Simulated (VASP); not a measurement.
These are LDA (Ceperley-Alder, Perdew-Zunger), VASP's LDA PAW potentials (set 64) (plane waves; VASP) values and carry that method's errors.

VASP ran on this input.

### INCAR
```
ALGO=Normal
EDIFF=1E-6
ENCUT=400
ISIF=2
ISMEAR=-1
ISPIN=2
LASPH=.True.
LCHARG=.False.
LMAXMIX=4
LORBIT=11
LREAL=.False.
LWAVE=.False.
NELM=100
PREC=Accurate
SIGMA=0.01
SYSTEM=MgCoF6
```

### POSCAR
```
MgCoF6
1.0
  2.5092000000   1.4486870000   4.4313770000
 -2.5092000000   1.4486870000   4.4313770000
  0.0000000000  -2.8973750000   4.4313770000
Mg Co F
1 1 6
Cartesian
  0.0000000000  -0.0000005000   6.6470655000
  0.0000000000   0.0000000000   0.0000000000
  1.5893598996  -0.2571034736   7.7967729685
 -1.5893598996   0.2571024736   5.4973580315
 -0.5720223240   1.5049769419   7.7967729685
  0.5720223240  -1.5049779419   5.4973580315
 -1.0173375756  -1.2478752277   7.7967729685
  1.0173375756   1.2478742277   5.4973580315
```

KPOINTS:
```
Automatic mesh
0
G
 4 4 4
0 0 0
```

POTCAR, in this order: Mg Co F (LDA.64 set). Program: vasp_std. The INCAR's line for the spin-polarised start is left out here.

Output of the run:

### OSZICAR
```
       N       E                     dE             d eps       ncg     rms          rms(c)
DAV:   1     0.477097601586E+03    0.47710E+03   -0.24337E+04  1848   0.134E+03
DAV:   2    -0.101214174686E+02   -0.48722E+03   -0.46113E+03  2164   0.378E+02
DAV:   3    -0.538682709256E+02   -0.43747E+02   -0.43258E+02  2156   0.135E+02
DAV:   4    -0.546342813594E+02   -0.76601E+00   -0.76531E+00  2205   0.206E+01
DAV:   5    -0.546582030983E+02   -0.23922E-01   -0.23917E-01  2340   0.330E+00    0.365E+01
DAV:   6    -0.509545597208E+02    0.37036E+01   -0.65444E+01  2245   0.107E+02    0.649E+01
DAV:   7    -0.429100072493E+02    0.80446E+01   -0.27408E+01  2002   0.105E+02    0.198E+01
DAV:   8    -0.424334827437E+02    0.47652E+00   -0.51953E+00  2567   0.575E+01    0.208E+01
DAV:   9    -0.418031605352E+02    0.63032E+00   -0.22214E+00  2427   0.344E+01    0.572E+00
DAV:  10    -0.422340164139E+02   -0.43086E+00   -0.40530E-01  2461   0.723E+00    0.189E+01
DAV:  11    -0.418284529613E+02    0.40556E+00   -0.80079E-02  2293   0.512E+00    0.943E+00
DAV:  12    -0.417805669639E+02    0.47886E-01   -0.36533E-02  2269   0.342E+00    0.198E+00
DAV:  13    -0.417896706584E+02   -0.91037E-02   -0.18445E-02  2606   0.193E+00    0.199E+00
DAV:  14    -0.417855897995E+02    0.40809E-02   -0.41799E-03  2527   0.544E-01    0.224E+00
DAV:  15    -0.417684509933E+02    0.17139E-01   -0.34355E-03  2367   0.130E+00    0.406E+00
DAV:  16    -0.417743544742E+02   -0.59035E-02   -0.15546E-03  2462   0.110E+00    0.313E+00
DAV:  17    -0.417829489824E+02   -0.85945E-02   -0.54548E-03  2493   0.184E+00    0.117E+00
DAV:  18    -0.417861123686E+02   -0.31634E-02   -0.21954E-03  2535   0.798E-01    0.900E-01
DAV:  19    -0.417863575471E+02   -0.24518E-03   -0.75360E-04  2492   0.793E-01    0.800E-01
DAV:  20    -0.417866699625E+02   -0.31242E-03   -0.57540E-04  2806   0.488E-01    0.710E-01
DAV:  21    -0.417877107040E+02   -0.10407E-02   -0.48428E-04  2310   0.491E-01    0.125E+00
DAV:  22    -0.417878593732E+02   -0.14867E-03   -0.14898E-04  2559   0.923E-02    0.131E+00
DAV:  23    -0.417874812860E+02    0.37809E-03   -0.60340E-05  2398   0.180E-01    0.113E+00
DAV:  24    -0.417867354208E+02    0.74587E-03   -0.35877E-04  2419   0.465E-01    0.812E-01
DAV:  25    -0.417860566540E+02    0.67877E-03   -0.53354E-04  2388   0.514E-01    0.628E-01
DAV:  26    -0.417849720527E+02    0.10846E-02   -0.12701E-03  2443   0.878E-01    0.889E-01
DAV:  27    -0.417858353875E+02   -0.86333E-03   -0.75311E-04  2369   0.671E-01    0.666E-01
DAV:  28    -0.417865149861E+02   -0.67960E-03   -0.78571E-04  2546   0.690E-01    0.655E-01
DAV:  29    -0.417874148685E+02   -0.89988E-03   -0.81203E-04  2570   0.653E-01    0.998E-01
DAV:  30    -0.417882795568E+02   -0.86469E-03   -0.48140E-04  2652   0.468E-01    0.132E+00
DAV:  31    -0.417881635098E+02    0.11605E-03   -0.10106E-04  2075   0.936E-02    0.127E+00
DAV:  32    -0.417887421281E+02   -0.57862E-03   -0.12328E-04  2409   0.288E-01    0.146E+00
DAV:  33    -0.417885676734E+02    0.17445E-03   -0.14625E-05  2404   0.814E-02    0.141E+00
DAV:  34    -0.417883340195E+02    0.23365E-03   -0.23729E-05  2444   0.126E-01    0.134E+00
DAV:  35    -0.417878399522E+02    0.49407E-03   -0.87522E-05  2430   0.228E-01    0.115E+00
DAV:  36    -0.417878093198E+02    0.30632E-04   -0.14124E-05  2391   0.368E-02    0.113E+00
DAV:  37    -0.417878111739E+02   -0.18540E-05   -0.14159E-06  1174   0.107E-02    0.114E+00
DAV:  38    -0.417873916095E+02    0.41956E-03   -0.95353E-05  2456   0.242E-01    0.990E-01
DAV:  39    -0.417870759364E+02    0.31567E-03   -0.93584E-05  2562   0.214E-01    0.868E-01
DAV:  40    -0.417867305134E+02    0.34542E-03   -0.13389E-04  2480   0.272E-01    0.759E-01
DAV:  41    -0.417863350783E+02    0.39544E-03   -0.22431E-04  2472   0.348E-01    0.680E-01
DAV:  42    -0.417858423397E+02    0.49274E-03   -0.37664E-04  2472   0.458E-01    0.707E-01
DAV:  43    -0.417851375951E+02    0.70474E-03   -0.57327E-04  2489   0.562E-01    0.913E-01
DAV:  44    -0.417843499965E+02    0.78760E-03   -0.49120E-04  2634   0.480E-01    0.120E+00
DAV:  45    -0.417834946183E+02    0.85538E-03   -0.33400E-04  2745   0.399E-01    0.149E+00
DAV:  46    -0.417826452967E+02    0.84932E-03   -0.22128E-04  2612   0.325E-01    0.177E+00
DAV:  47    -0.417820781478E+02    0.56715E-03   -0.11995E-04  2849   0.187E-01    0.194E+00
DAV:  48    -0.417819609608E+02    0.11719E-03   -0.20052E-05  2247   0.401E-02    0.198E+00
DAV:  49    -0.417819504533E+02    0.10508E-04   -0.10061E-06  1248   0.698E-03    0.198E+00
DAV:  50    -0.417819499588E+02    0.49444E-06   -0.12751E-07  1068   0.267E-03
   1 F= -.41781950E+02 E0= -.41781456E+02  d E =-.987298E-03  mag=     5.1580
```

File OUTCAR:
```
------------------------ aborting loop because EDIFF is reached ----------------------------------------
  FORCE on cell =-STRESS in cart. coord.  units (eV):
  Direction    XX          YY          ZZ          XY          YZ          ZX
  --------------------------------------------------------------------------------------
  Total       -8.3171968     -8.3171973     -8.4408108      0.0000000      0.0000006      0.0000000
  in kB     -137.8756812   -137.8756884   -139.9248519      0.0000002      0.0000105      0.0000000
  external PRESSURE =    -138.5587405 kB  Pullay stress =       0.0000000 kB
  volume of cell :       96.65
      direct lattice vectors                 reciprocal lattice vectors
     2.509200000  1.448687000  4.431377000     0.199266699  0.115046679  0.075221172
    -2.509200000  1.448687000  4.431377000    -0.199266699  0.115046679  0.075221172
     0.000000000 -2.897375000  4.431377000     0.000000000 -0.230093358  0.075221146
 POSITION                                       TOTAL-FORCE (eV/Angst)
 -----------------------------------------------------------------------------------
      0.00000     -0.00000      6.64707         0.000000      0.000000     -0.000000
      0.00000      0.00000      0.00000         0.000000      0.000000     -0.000000
      1.58936     -0.25710      7.79677        -0.109136     -0.021767     -0.056658
     -1.58936      0.25710      5.49736         0.109136      0.021767      0.056658
     -0.57202      1.50498      7.79677         0.073419     -0.083631     -0.056658
      0.57202     -1.50498      5.49736        -0.073419      0.083631      0.056658
     -1.01734     -1.24788      7.79677         0.035717      0.105398     -0.056658
      1.01734      1.24787      5.49736        -0.035717     -0.105398      0.056658
 -----------------------------------------------------------------------------------
    total drift:                               -0.000000      0.000000     -0.000000
  FREE ENERGIE OF THE ION-ELECTRON SYSTEM (eV)
  ---------------------------------------------------
  free  energy   TOTEN  =       -41.7819499588 eV

  energy  without entropy=      -41.7809626605  energy(sigma->0) =      -41.78145631

 total charge

# of ion       s       p       d       tot
------------------------------------------
    1        0.126   0.162   0.076   0.364
    2        0.420   0.690   6.849   7.959
    3        1.765   4.332   0.000   6.097
    4        1.765   4.332   0.000   6.097
    5        1.765   4.332   0.000   6.097
    6        1.765   4.332   0.000   6.097
    7        1.765   4.332   0.000   6.097
    8        1.765   4.332   0.000   6.097
--------------------------------------------------
tot         11.134  26.846   6.926  44.905

 magnetization (x)

# of ion       s       p       d       tot
------------------------------------------
    1        0.004   0.006   0.003   0.013
    2       -0.001   0.004   3.273   3.277
    3        0.005   0.241   0.000   0.246
    4        0.005   0.241   0.000   0.246
    5        0.005   0.241   0.000   0.246
    6        0.005   0.241   0.000   0.246
    7        0.005   0.241   0.000   0.246
    8        0.005   0.241   0.000   0.246
--------------------------------------------------
tot          0.032   1.456   3.277   4.765
```
(Selected blocks of OUTCAR.)

The loop stopped because the energy change fell below EDIFF, but the charge density had not settled: its residual rms(c) had been growing and was still 0.198E+00 at step 49. The energy, moments, forces and stress printed here are therefore not converged values, despite the message that EDIFF is reached.

At this cut-off the stress also carries a Pulay error, which pulls relaxed volumes low. The run has a spin-polarised start. Other spin orders were not tried in this run.

The structure comes from a computed database's MgCoF6 entry; how it stands against other phases isn't given here. The cell was not relaxed at this level.
